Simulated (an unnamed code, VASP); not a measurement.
# Cross-check of Te2W (1T WTe2 monolayer) between VASP and the unnamed code

One calculation is typed for both programs; each brings its own data sets. How far apart do they land? Of the first pair: The structure shown is the end of the unnamed-code relaxation below.

Calculated with the unnamed code; plane waves, with VASP 6.6.1 beside it; PBE.

## (1) Starting point

The cell holds 3 atoms: 1 W and 2 Te. Its edges and angles: a = 3.540 Å, b = 3.540 Å, c = 16.460 Å, α = 90.0°, β = 90.0°, γ = 120.0°. As first built, before any earlier steps moved the atoms or strained the cell (in the runner's words): own sheet built from covalent radii; start for a relaxation. Vacuum lies along c.

## (2) the unnamed code: relaxation, PBE

The unnamed code runs on its PAW soft_1 files.

This run makes the geometry at which the two programs are then compared.

Input file input.yaml:

```yaml
crystal:
  lattice:
    - [4.116, 0.0, 0.0]
    - [-2.058, 3.564561, 0.0]
    - [0.0, 0.0, 16.46]
  atoms:
    - { symbol: W, position: [0.0, 0.0, 0.5] }
    - { symbol: Te, position: [0.33333333, 0.66666667, 0.60516556] }
    - { symbol: Te, position: [0.66666667, 0.33333333, 0.39483444] }
kpoints:
  mp_grid: { grid: [5, 5, 1] }
scf:
  occupations: { method: fermi_dirac, width: 0.05 }
  max_iter: 100
  lower_state_search: "off"
hamiltonian:
  xc: pbe
  pseudopotentials: { kind: paw, paw: { folder: soft_1 } }
relax:
  adjacent_minimum: "off"
  f_tol: 0.05
  max_steps: 40
  cell: { fix: [c, alpha, beta] }
```

Started as:

```
> dft run input.yaml --threads 4 --pin off --max-ram 10240MiB --backend cpu --events-out ev --progress --plain --runs-dir out
```

Numbers of over 12 decimals in the logs are rounded to 6 here.

Output:

```text
Engine: dft, aarch64-unknown-linux-gnu
Pseudopotentials: kind: paw
Pseudopotential: W, paw, valence charge 14, recommended cutoff 420 eV (normal), soft_1/W.paw
Pseudopotential: Te, paw, valence charge 16, recommended cutoff 420 eV (normal), soft_1/Te.paw
Functional definition: PBE
  parameter kappa = 0.804
  parameter beta = 0.066725
  exchange = pbe_x(kappa = kappa, mu = beta*pi^2/3)
  correlation = pbe_c(beta = beta)
Crystal: 3 atoms, lattice volume = 241.497 Å³
Basis set: ecut = 420 eV, 4639 PW (Γ), exchange–correlation on 60×60×240 points (8 copies of the dense FFT grid, shifted against one another)
Bands: 28, of which v1, the nominal top of the filled ones, is band 23 counted from 1 (22 counted from 0)
Symmetry: 12 space group operations
Space group: P-3m1 (ITA 164), of the structure as read, at distance tolerance 6.2e-5 Å
k-points: 5 of 25
Non-local potential: W, projectors of the file, l = 0: 3, l = 1: 2, l = 2: 2, l = 3: 1
Non-local potential: Te, projectors of the file, l = 0: 2, l = 1: 2, l = 2: 2, l = 3: 1
PAW form: soft (Blöchl's): semilocal exchange-correlation on the pseudo side does not see the compensation charge
PAW one-centre angular grid: W, 590 points (default); XC on 64 Gauss nodes
PAW one-centre angular grid: Te, 590 points (default); XC on 64 Gauss nodes
Initial density: superposition of atomic densities (neutral atoms: chi_scale 0, normalization atom)
Initial wavefunctions: pseudopotential atomic-orbital guess
Functional: x = pbe(κ = 0.804, μ = 0.219515), c = pbe(β = 0.066725)
iter 1 solved again at ethr=1.78e-3 eV; its pass at ethr=3.10e-3 eV (dr2=8.20e-1 eV) is discarded
SCF iter   1: F=—  HF=-24344.650562 eV  |F-HF|=—  |Δ(HF+E_count)|=         —  Δρ=1.67e-2  dr2=8.22e-1  ethr=1.78e-3  ⟨swp⟩=1.0  Hψ=926  notcnv=0
preconditioner: auto → LDOS  [insulator: Δε(μ)=0.539 eV  Ē_g=6.328 eV  σ=0.050 eV  W_gap=0.79  n_scr=40 (ndim 8)  ℏωp=10.1 eV  f_vac=0.567  D(μ)=2.68/eV (n_scr^D=6)  ε∞_Penn≈3.6  β→1.0]
SCF iter   2: F=—  HF=-24344.496769 eV  |F-HF|=—  |Δ(HF+E_count)|=   1.54e-1  Δρ=1.03e-2  dr2=1.70e-1  ethr=1.78e-3  ⟨swp⟩=3.0  Hψ=332  notcnv=0
SCF iter   3: F=—  HF=-24344.475516 eV  |F-HF|=—  |Δ(HF+E_count)|=   2.13e-2  Δρ=4.27e-3  dr2=7.78e-2  ethr=3.70e-4  ⟨swp⟩=3.0  Hψ=313  notcnv=0
SCF iter   4: F=—  HF=-24344.465814 eV  |F-HF|=—  |Δ(HF+E_count)|=   9.70e-3  Δρ=1.20e-3  dr2=6.68e-3  ethr=1.69e-4  ⟨swp⟩=2.0  Hψ=180  notcnv=0
SCF iter   5: F=—  HF=-24344.464791 eV  |F-HF|=—  |Δ(HF+E_count)|=   1.02e-3  Δρ=4.03e-4  dr2=3.45e-4  ethr=1.45e-5  ⟨swp⟩=2.8  Hψ=268  notcnv=0
SCF iter   6: F=—  HF=-24344.464829 eV  |F-HF|=—  |Δ(HF+E_count)|=   3.75e-5  Δρ=1.39e-4  dr2=9.57e-5  ethr=7.50e-7  ⟨swp⟩=2.8  Hψ=291  notcnv=0
SCF iter   7: F=—  HF=-24344.464859 eV  |F-HF|=—  |Δ(HF+E_count)|=   3.05e-5  Δρ=3.35e-5  dr2=5.23e-6  ethr=2.08e-7  ⟨swp⟩=2.0  Hψ=170  notcnv=0
SCF iter   8: F=-24344.464861 eV  HF=-24344.464861 eV  |F-HF|=1.03e-7  |Δ(HF+E_count)|=   1.32e-6  Δρ=5.30e-6  dr2=5.43e-8  ethr=2.17e-10  ⟨swp⟩=4.2  Hψ=690  notcnv=0
SCF 1 converged in 8 iterations: F = -24344.464861 eV  dr2 = 5.43e-8
  greatest PAW one-centre occupation: 0.999 electrons in one spin orbital (limit 2), on the W atom at site 0 (counted from 0), in its partial waves of l = 0
relax step   1: F+E_penalty+E_count = -24344.46486092 eV  Δ(F+E_penalty+E_count) = +0.000e0 eV  max|allowed force component| = 1.510e0 eV/Å  Δτ_max = 0.0000 Å  P = -4.766 GPa  Ω = 241.497 Å³  fix = [c, alpha, beta]  reactions: c -3.468 GPa  (8 SCF iters, dr2 threshold 1.00e-7 eV, accepted)
[...]
relax step   4: F+E_penalty+E_count = -24345.66497352 eV  Δ(F+E_penalty+E_count) = -1.925e-1 eV  max|allowed force component| = 1.605e-2 eV/Å  Δτ_max = 0.1315 Å  P = -0.228 GPa  Ω = 181.745 Å³  energy of the carried Pulay correction = +4.985e-3 eV  fix = [c, alpha, beta]  reactions: c +0.059 GPa  (6 SCF iters, dr2 threshold 3.00e-7 eV, accepted)
[...]
relax step   5: F+E_penalty+E_count = -24345.66862094 eV  Δ(F+E_penalty+E_count) = -3.647e-3 eV  max|allowed force component| = 2.902e-3 eV/Å  Δτ_max = 0.0224 Å  P = +0.133 GPa  Ω = 177.318 Å³  energy of the carried Pulay correction = +5.464e-3 eV  fix = [c, alpha, beta]  reactions: c +0.018 GPa  (6 SCF iters, dr2 threshold 3.00e-7 eV, accepted)
[...]
relax step   6: F+E_penalty+E_count = -24345.66923643 eV  Δ(F+E_penalty+E_count) = -6.155e-4 eV  max|allowed force component| = 1.938e-4 eV/Å  Δτ_max = 0.0063 Å  P = +0.000 GPa  Ω = 178.677 Å³  energy of the carried Pulay correction = +5.315e-3 eV  fix = [c, alpha, beta]  reactions: c +0.009 GPa  (5 SCF iters, dr2 threshold 9.06e-8 eV, accepted)
[...]
relax step   7: F+E_penalty+E_count = -24345.66631030 eV  Δ(F+E_penalty+E_count) = +2.926e-3 eV  max|allowed force component| = 1.351e-3 eV/Å  Δτ_max = 0.0000 Å  P = -0.010 GPa  Ω = 178.677 Å³  fix = [c, alpha, beta]  reactions: c +0.004 GPa  stress off target by 1.65e-2 GPa on what of the cell is left free  SCF on the basis re-selected at this cell (its energy is not comparable with the rows above)  (7 SCF iters)
basis re-selected at this cell: Δ(F+E_penalty+E_count) = +2.926e-3 eV, ΔP = -0.010 GPa vs the last step (what re-selecting the basis moved, of the pressure what is left beyond the Pulay correction that the steps carried, after the strain that the cell walked since its last selection, with what the two solves' SCF thresholds leave and, on support functions, any second-order correction that the steps lacked; it is no measure of the basis error at this ecutwfc). The dense FFT grid was sized anew with the basis: this SCF ran on 24×24×120 points, the steps before it on 30×30×120, so part of this shift can come from that change (see relax.cell in the input reference). [rest of the remark cut]
SCF converged after 7 iterations
Free energy (F): -24345.666310 eV
Harris-Foulkes:  -24345.666310 eV  (|F-HF|=1.82e-11)
Internal energy: -24345.663562 eV  (E = F + TS)
E sigma→0 (E₀):  -24345.664936 eV
Entropy (-TS):   -0.002749 eV (-0.916 meV/atom)
Fermi energy:    3.200114 eV
--- Per-component energies (eV) ---
  E_band       = -1067.896187
  E_kinetic    = 766.277816
  E_local      = -24653.501715  (includes V_loc(G=0)·N_el)
  E_nonlocal   = 107.762165
  E_hartree    = 12050.763892
  E_xc         = -511.431364
  E_vxc        = -433.770431  (∫ρ·V_xc dr)
  E_paw        = -17921.567389  (= ΣΔE_a)
  E_vpaw       = -956.191845  (= ΣTr[D̂ρ^β])
  E_aug_tail   = 0.000322  (compensation charges beyond the density's cutoff)
  E_ewald      = 5816.032711
  E_smearing   = -0.002749  (= −TS)
  E_closure    = 0.000000  (closes the sum)
  Σ components = -24345.666310   (vs F -24345.666310, Δ=0.00e0)
--- Forces (eV/Å), atoms counted from 1 ---
  atom   1  W      0.00000000     0.00000000     0.00000000
  atom   2  Te     0.00000000    -0.00000000     0.00135138
  atom   3  Te     0.00000000     0.00000000    -0.00135138
  max |Σ_I F_I| component: 6.94e-18 eV/Å
--- Stress (GPa, compression-positive) ---
       -0.016464       0.000000       0.000000
        0.000000      -0.016464       0.000000
        0.000000       0.000000       0.004425
  P = ⅓ Tr σ = -0.0095 GPa (-0.095 kbar)
--- Relaxed structure (6 steps of the walk, 6 accepted, 1 SCFs on fresh bases) ---
  F+E_penalty+E_count = -24345.66631030 eV   max|allowed force component| = 1.351e-3 eV/Å   (the final SCF, on the basis selected at the relaxed cell)
  cell:  # Å, volume = 178.6771 Å³
    - [3.540416, 0, 0]
    - [-1.770208, 3.066090, 0]
    - [0, 0, 16.46]
  atoms:
    - { symbol: W, position: [0, 0, 0.500000] }
    - { symbol: Te, position: [0.333333, 0.666667, 0.611662] }
    - { symbol: Te, position: [0.666667, 0.333333, 0.388338] }
```

The job ended after 5.2 s (4 threads of Arm Neoverse V1, shared host; peak memory 0.51 GiB).

## (3) VASP: single point, PBE, cell relaxed in part, pair 1

The same cell, functional, mesh and smearing now go to VASP, with its own data sets.

Lines of VASP's logs that name or quote its potential files are left out.

Input file INCAR:

```
SYSTEM = Te2W
PREC = Accurate
ENCUT = 600
EDIFF = 1E-06
NELM = 120
ISMEAR = -1
SIGMA = 0.05
LREAL = .FALSE.
ALGO = Normal
GGA = PE
NBANDS = 15
LASPH = .TRUE.
LORBIT = 11
LWAVE = .FALSE.
LCHARG = .FALSE.
ISIF = 2
GGA_COMPAT = .FALSE.
EFERMI = MIDGAP
```

Input file POSCAR:

```
Te2W
1.0
    3.5404155903      0.0000000000      0.0000000000
   -1.7702077952      3.0660898412      0.0000000000
    0.0000000000      0.0000000000     16.4600000000
W Te
1 2
Direct
    0.0000000000      0.0000000000      0.5000000000
    0.3333333333      0.6666666667      0.6116615522
    0.6666666667      0.3333333333      0.3883384478
```

Input file KPOINTS:

```
Automatic mesh
0
Gamma
5 5 1
0 0 0
```

Potentials, in the order of the species: W and Te (PBE family, release 64).

Started as:

```
> mpirun -np 1 vasp_std
```

Output:

```text
[banner, memory and clock lines left out]
running    1 mpi-ranks, on    1 nodes
 distrk:  each k-point on    1 cores,    1 groups
 distr:  one band on    1 cores,    1 groups

 POSCAR found type information on POSCAR W Te
 POSCAR found :  2 types and       3 ions
 LDA part: xc-table for (Slater+PW92), standard interpolation
 POSCAR, INCAR and KPOINTS ok, starting setup
 FFT: planning ... GRIDC
 FFT: planning ... GRID_SOFT
 FFT: planning ... GRID
 WAVECAR not read
 entering main loop
       N       E                     dE             d eps       ncg     rms          rms(c)
DAV:   1     0.112914403289E+03    0.11291E+03   -0.65023E+03   150   0.998E+02
DAV:   2    -0.804776785089E+01   -0.12096E+03   -0.11377E+03   239   0.164E+02
DAV:   3    -0.193341407847E+02   -0.11286E+02   -0.11131E+02   206   0.561E+01
DAV:   4    -0.196367889512E+02   -0.30265E+00   -0.30213E+00   200   0.112E+01
DAV:   5    -0.196476308537E+02   -0.10842E-01   -0.10841E-01   239   0.199E+00    0.181E+01
DAV:   6    -0.191453885738E+02    0.50224E+00   -0.15609E+00   209   0.761E+00    0.847E+00
DAV:   7    -0.190764860281E+02    0.68903E-01   -0.12844E+00   185   0.736E+00    0.402E+00
DAV:   8    -0.189330185741E+02    0.14347E+00   -0.25000E-01   171   0.390E+00    0.768E-01
DAV:   9    -0.189329003736E+02    0.11820E-03   -0.51053E-02   185   0.135E+00    0.316E-01
DAV:  10    -0.189313965607E+02    0.15038E-02   -0.37200E-03   192   0.409E-01    0.155E-01
DAV:  11    -0.189310380497E+02    0.35851E-03   -0.50880E-04   192   0.140E-01    0.110E-01
DAV:  12    -0.189308887949E+02    0.14925E-03   -0.19111E-04   185   0.848E-02    0.636E-02
DAV:  13    -0.189307138550E+02    0.17494E-03   -0.14950E-04   192   0.598E-02    0.213E-02
DAV:  14    -0.189307667673E+02   -0.52912E-04   -0.18959E-05   165   0.283E-02    0.102E-02
DAV:  15    -0.189308338868E+02   -0.67119E-04   -0.16224E-05   185   0.182E-02    0.196E-02
DAV:  16    -0.189309336771E+02   -0.99790E-04   -0.53785E-06   179   0.101E-02    0.485E-03
DAV:  17    -0.189309787859E+02   -0.45109E-04   -0.77661E-07   153   0.395E-03    0.603E-03
DAV:  18    -0.189309951331E+02   -0.16347E-04   -0.13410E-06   146   0.639E-03    0.387E-03
DAV:  19    -0.189309978548E+02   -0.27217E-05   -0.25813E-07   153   0.438E-03    0.322E-03
DAV:  20    -0.189309979602E+02   -0.10534E-06   -0.15862E-08   138   0.777E-04
   1 F= -.18930998E+02 E0= -.18929687E+02  d E =-.262267E-02
```

OUTCAR, selected parts (step 3):

```text
ion  position               nearest neighbor table
   1  0.000  0.000  0.500-   2 2.75   3 2.75   3 2.75   2 2.75   3 2.75   2 2.75
   2  0.333  0.667  0.612-   1 2.75   1 2.75   1 2.75
   3  0.667  0.333  0.388-   1 2.75   1 2.75   1 2.75

  LATTYP: Found a hexagonal cell.
 ALAT       =     3.5404155903
 C/A-ratio  =     4.6491717089

 Subroutine GETGRP returns: Found 12 space group operations
 (whereof 12 operations were pure point group operations)

The static configuration has the point symmetry D_3d.

 Found      5 irreducible k-points:

   k-points           NKPTS =      5   k-points in BZ     NKDIM =      5   number of bands    NBANDS=     15

   dimension x,y,z NGX =    28 NGY =   28 NGZ =  140
   dimension x,y,z NGXF=    56 NGYF=   56 NGZF=  280

   ENCUT  =  600.0 eV  44.10 Ry    6.64 a.u.   7.07  7.07 32.87*2*pi/ulx,y,z

   NELECT =      18.0000    total number of electrons

 k-points in reciprocal lattice and weights: Automatic mesh
   0.00000000  0.00000000  0.00000000       0.040
   0.20000000  0.00000000  0.00000000       0.240
   0.40000000  0.00000000  0.00000000       0.240
   0.20000000  0.20000000  0.00000000       0.240
   0.40000000  0.20000000  0.00000000       0.240

 average (electrostatic) potential at core
       1 -45.3026       2 -94.0230       3 -94.0230

 E-fermi :   0.8246

 k-point     1 :       0.0000    0.0000    0.0000
  band No.  band energies     occupation
    ...
      5      -1.7524      2.00000
      6      -1.7524      2.00000
      7      -0.2532      2.00000
      8       0.2544      1.99998
      9       0.2544      1.99998
     10       2.0117      0.00000
     11       2.0117      0.00000
     12       4.1218      0.00000
     13       4.5740      0.00000
     14       4.5740      0.00000
    ...

 k-point     2 :       0.2000    0.0000    0.0000
  band No.  band energies     occupation
    ...
      5      -1.9474      2.00000
      6      -1.6329      2.00000
      7      -1.0870      2.00000
      8      -0.3139      2.00000
      9      -0.2761      2.00000
     10       1.4041      0.00002
     11       2.1865      0.00000
     12       2.9725      0.00000
     13       4.1472      0.00000
     14       4.8151      0.00000
    ...

 k-point     3 :       0.4000    0.0000    0.0000
  band No.  band energies     occupation
    ...
      5      -3.1293      2.00000
      6      -2.0332      2.00000
      7      -1.8654      2.00000
      8      -0.8980      2.00000
      9      -0.1042      2.00000
     10       1.9111      0.00000
     11       2.0397      0.00000
     12       3.5304      0.00000
     13       4.1653      0.00000
     14       4.6156      0.00000
    ...

  Total       -0.2642801     -0.2642801     -0.2610358      0.0000000      0.0000000      0.0000000
  in kB       -2.3697696     -2.3697696     -2.3406781      0.0000000      0.0000000      0.0000000
  external PRESSURE =      -2.3600724 kB  Pullay stress =       0.0000000 kB

  energy-cutoff  :      600.00
  volume of cell :      178.68
      direct lattice vectors                 reciprocal lattice vectors
     3.540415590  0.000000000  0.000000000     0.282452716  0.163074152  0.000000000
    -1.770207795  3.066089841  0.000000000     0.000000000  0.326148303  0.000000000
     0.000000000  0.000000000 16.460000000     0.000000000  0.000000000  0.060753341

 POSITION                                       TOTAL-FORCE (eV/Angst)
 -----------------------------------------------------------------------------------
      0.00000      0.00000      8.23000        -0.000000      0.000000     -0.000000
     -0.00000      2.04406     10.06795         0.000000     -0.000000     -0.069051
      1.77021      1.02203      6.39205        -0.000000      0.000000      0.069051
 -----------------------------------------------------------------------------------
    total drift:                                0.000000     -0.000000     -0.000000

  FREE ENERGIE OF THE ION-ELECTRON SYSTEM (eV)
  ---------------------------------------------------
  free  energy   TOTEN  =       -18.9309979602 eV

  energy  without entropy=      -18.9283752904  energy(sigma->0) =      -18.92968663

 total charge
# of ion       s       p       d       tot
------------------------------------------
    1        0.506   0.501   4.099   5.107
    2        1.383   1.964   0.066   3.413
    3        1.383   1.964   0.066   3.413
--------------------------------------------------
tot          3.272   4.430   4.232  11.934

[... 2 further parts left out ...]
```

This run has no spin polarisation, so a moment on W, if there is one, isn't seen. The gap is read on the k-mesh alone, so it is an upper bound where the band edges lie off the mesh. The data set W keeps the semicore shell frozen, which is cheaper and a little less accurate.

## (4) Differences

Known differences besides the potentials themselves: the data sets hold 46 valence electrons in the unnamed code (on its PAW soft_1 files) and 18 in VASP; the cutoff is 420 eV in the unnamed code and 600 eV in VASP; the unnamed code's pressure holds a Pulay correction, VASP's none. Total energies have different zeros and are not compared.

Both answers:

| quantity | unnamed code | VASP | difference |
| --- | --- | --- | --- |
| pressure (GPa) | -0.01 | -0.24 | +0.23 |
| gap on the k mesh (eV) | 0.474 | 0.482 | -0.008 |

Forces (eV/Å; atoms numbered as in POSCAR):

| atom | unnamed code x, y, z | VASP x, y, z |
| --- | --- | --- |
| W1 | 0.000, 0.000, 0.000 | 0.000, 0.000, 0.000 |
| Te2 | 0.000, 0.000, 0.001 | 0.000, 0.000, -0.069 |
| Te3 | 0.000, 0.000, -0.001 | 0.000, 0.000, 0.069 |

The forces differ by 33 meV/Å r.m.s., where the r.m.s. force is 0.001 eV/Å in the unnamed code and 0.033 eV/Å in VASP: the atoms lie near their places of rest in the unnamed code, so a percentage would say little (all taken over all components). A gap on the mesh is an upper bound, since the band edges may lie between its points; neither run holds spin-orbit coupling, which can move the band edges of a compound of W. Where the cell holds vacuum, a pressure given here is an average over it and none of the material.

## (5) Other set-ups

Further runs change the set-up of one program: the unnamed code's method, potentials or start, or VASP's data sets, cutoff or form of LDA. The table gives the unnamed code less VASP for each quantity, since a change that brings one quantity closer may part another.

```
                                   run  r.m.s. force difference (meV/Å)  pressure (GPa)  gap on the k mesh (eV)
                              as above                               33            0.23                 -0.0080
VASP with the data sets W and Te_sv_GW                               32            0.52                 -0.0056
```

## (6) the unnamed code: relaxation, PBE

The two programs are compared at the cell with which this relaxation starts, whose forces are those of its first step.

The structure compared here is the start of the unnamed-code relaxation; VASP solves that cell, so the two are compared at the walk's first step.

input.yaml, the sections that differ from step 2:

```yaml
crystal:
  lattice:
    - [3.5404155903, 0.0, 0.0]
    - [-1.7702077952, 3.0660898412, 0.0]
    - [0.0, 0.0, 16.46]
  atoms:
    - { symbol: W, position: [0.0, 0.0, 0.5] }
    - { symbol: Te, position: [0.3333333333, 0.6666666667, 0.6116615522] }
    - { symbol: Te, position: [0.6666666667, 0.3333333333, 0.3883384478] }
kpoints:
  mp_grid: { grid: [8, 8, 1] }
relax:
  adjacent_minimum: "off"
  f_tol: 0.01
  max_steps: 60
  cell: { fix: [c, alpha, beta] }
# scf, hamiltonian: as in step 2
```

Started as:

```
> dft run input.yaml --threads 4 --pin off --max-ram 10240MiB --backend cpu --events-out ev --progress --plain --runs-dir out
```

Output:

```text
[...]
Crystal: 3 atoms, lattice volume = 178.677 Å³
Basis set: ecut = 420 eV, 3469 PW (Γ), exchange–correlation on 48×48×240 points (8 copies of the dense FFT grid, shifted against one another)
Bands: 28, of which v1, the nominal top of the filled ones, is band 23 counted from 1 (22 counted from 0)
Symmetry: 12 space group operations
[...]
k-points: 10 of 64
[...]
-0.000000       0.000000      -0.008791
  P = ⅓ Tr σ = -0.0032 GPa (-0.032 kbar)
--- Relaxed structure (4 steps of the walk, 3 accepted, 1 SCFs on fresh bases) ---
[...]
cell:  # Å, volume = 176.0613 Å³
    - [3.514404, 2.865546918146263e-11, 0]
    - [-1.757202, 3.043563, 0]
    - [0, 0, 16.46]
  atoms:
    - { symbol: W, position: [0, 0, 0.500000] }
    - { symbol: Te, position: [0.333333, 0.666667, 0.613054] }
    - { symbol: Te, position: [0.666667, 0.333333, 0.386946] }
[key lines of the parts left out:]
SCF converged after 5 iterations
Free energy (F): -24345.648987 eV
Fermi energy:    3.451913 eV
```

The job ended after 4.2 s (4 threads of Arm Neoverse V1, shared host; peak memory 0.47 GiB).

(Continued in part 2 of 2.)

[Lines on the potential files, build, host, timing and source positions are cut from VASP's logs without a mark.]

[Logs are printed without paths, hosts, clocks, repeated set-up lines and the standing remarks that a program may print on its own settings, such as how far it seeks lower states.]

[Hosts, paths, dates, database ids (printed as entryN), source tags and the programs' standing remarks are cut or masked in the printed files.]

[VASP runs that did not converge can be left out without a line of their own.]
